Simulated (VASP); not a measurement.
Computed with PBEsol GGA, VASP's PBE PAW potentials (set 64) (plane waves; VASP).

Input for VASP

### KPOINTS
```
Automatic mesh
0
Gamma
12 12 12
0 0 0
```

### INCAR
```
# general
SYSTEM   =  CoSi
PREC     =  Accurate
ENCUT    =  480
LREAL    =  .FALSE.
LASPH    =  .TRUE.

# electronic loop
EDIFF    =  1E-7
NELM     =  100
ALGO     =  Normal
LMAXMIX  =  4

# smearing
ISMEAR   =  1
SIGMA    =  0.1

# functional
GGA      =  PS

# ions
IBRION   =  2
NSW      =  40
ISIF     =  3
EDIFFG   =  -0.01
PSTRESS  =  100

# output
LWAVE    =  .FALSE.
LCHARG   =  .FALSE.
```

POSCAR:
```
CoSi
1
   -1.6436631883     1.6436631883     3.7414795889
    1.6436631883    -1.6436631883     3.7414795889
    1.6436631883     1.6436631883    -3.7414795889
Co Si
2 2
Direct
  0.7079485495   0.7079485495   0.0000000000
  0.4579485495   0.9579485495   0.5000000000
  0.2080514505   0.2080514505   0.0000000000
  0.9580514505   0.4580514505   0.5000000000
```

POTCAR, in this order: Co Si (PBE.64 set). Program: vasp_std.

Output

OSZICAR:
```
       N       E                     dE             d eps       ncg     rms          rms(c)
DAV:   1     0.131674817282E+03    0.13167E+03   -0.11387E+04  5542   0.169E+03
DAV:   2    -0.248087804055E+02   -0.15648E+03   -0.15309E+03  5542   0.322E+02
DAV:   3    -0.319537357857E+02   -0.71450E+01   -0.70208E+01  6735   0.826E+01
DAV:   4    -0.321940793706E+02   -0.24034E+00   -0.23931E+00  7463   0.134E+01
DAV:   5    -0.321995469582E+02   -0.54676E-02   -0.54645E-02  7197   0.185E+00    0.218E+01
DAV:   6    -0.353465548359E+02   -0.31470E+01   -0.82291E+01  7280   0.146E+02    0.197E+01
DAV:   7    -0.289723384813E+02    0.63742E+01   -0.36438E+01  6608   0.102E+02    0.579E+00
DAV:   8    -0.290056376786E+02   -0.33299E-01   -0.17584E+00  5942   0.939E+00    0.199E+00
DAV:   9    -0.289684080944E+02    0.37230E-01   -0.12176E-01  7860   0.564E+00    0.705E-01
DAV:  10    -0.289659022345E+02    0.25059E-02   -0.65615E-03  8338   0.735E-01    0.140E-01
DAV:  11    -0.289657863091E+02    0.11593E-03   -0.79922E-04  8010   0.420E-01    0.624E-02
DAV:  12    -0.289657621028E+02    0.24206E-04   -0.76616E-05  8466   0.111E-01    0.153E-02
DAV:  13    -0.289657617280E+02    0.37478E-06   -0.64456E-06  8670   0.234E-02    0.813E-03
DAV:  14    -0.289657617448E+02   -0.16819E-07   -0.10802E-06  6757   0.101E-02    0.330E-03
DAV:  15    -0.289657618632E+02   -0.11839E-06   -0.83774E-08  3106   0.350E-03    0.946E-04
DAV:  16    -0.289657618799E+02   -0.16695E-07   -0.12012E-08  2983   0.133E-03
   1 F= -.26442174E+02 E0= -.26442712E+02  d E =-.264422E+02
```

### OUTCAR
```
------------------------ aborting loop because EDIFF is reached ----------------------------------------
  FORCE on cell =-STRESS in cart. coord.  units (eV):
  Direction    XX          YY          ZZ          XY          YZ          ZX
  --------------------------------------------------------------------------------------
  Total        2.5388884      2.5388884      2.5335804      0.0000000      0.0000000      0.0000000
  in kB      100.6062977    100.6062977    100.3959613      0.0000000      0.0000000      0.0000000
  external PRESSURE =       0.5361856 kB  Pullay stress =     100.0000000 kB
  volume of cell :       40.43
      direct lattice vectors                 reciprocal lattice vectors
    -1.643663188  1.643663188  3.741479589     0.000000000  0.304198575  0.133636971
     1.643663188 -1.643663188  3.741479589     0.304198575  0.000000000  0.133636971
     1.643663188  1.643663188 -3.741479589     0.304198575  0.304198575  0.000000000
 POSITION                                       TOTAL-FORCE (eV/Angst)
 -----------------------------------------------------------------------------------
      0.00000      0.00000      5.29755         0.000000     -0.000000      0.001894
      1.64366     -0.00000      3.42681        -0.000000      0.000000      0.001894
      0.00000      0.00000      1.55684        -0.000000     -0.000000     -0.001894
      0.00000      1.64366      3.42758         0.000000      0.000000     -0.001894
 -----------------------------------------------------------------------------------
    total drift:                                0.000001      0.000001     -0.000145
  FREE ENERGIE OF THE ION-ELECTRON SYSTEM (eV)
  ---------------------------------------------------
  free  energy   TOTEN  =       -28.9657618799 eV

  energy  without entropy=      -28.9673757690  energy(sigma->0) =      -28.96629984
  enthalpy is  TOTEN    =       -26.4421739197 eV   P V=        2.5235879602

 reached required accuracy - stopping structural energy minimisation
```
(Selected blocks of OUTCAR.)

The structure was generated: CoSi was put into the NbAs type (I4_1md), which need not be its known phase. It was relaxed first under an external pressure of 10 GPa, which took it far from that type: each atom now has twelve near neighbours at 2.32 to 2.49 Å, close to a close-packed arrangement, instead of the six of NbAs. The run is not spin-polarised, so no magnetic state was tried.
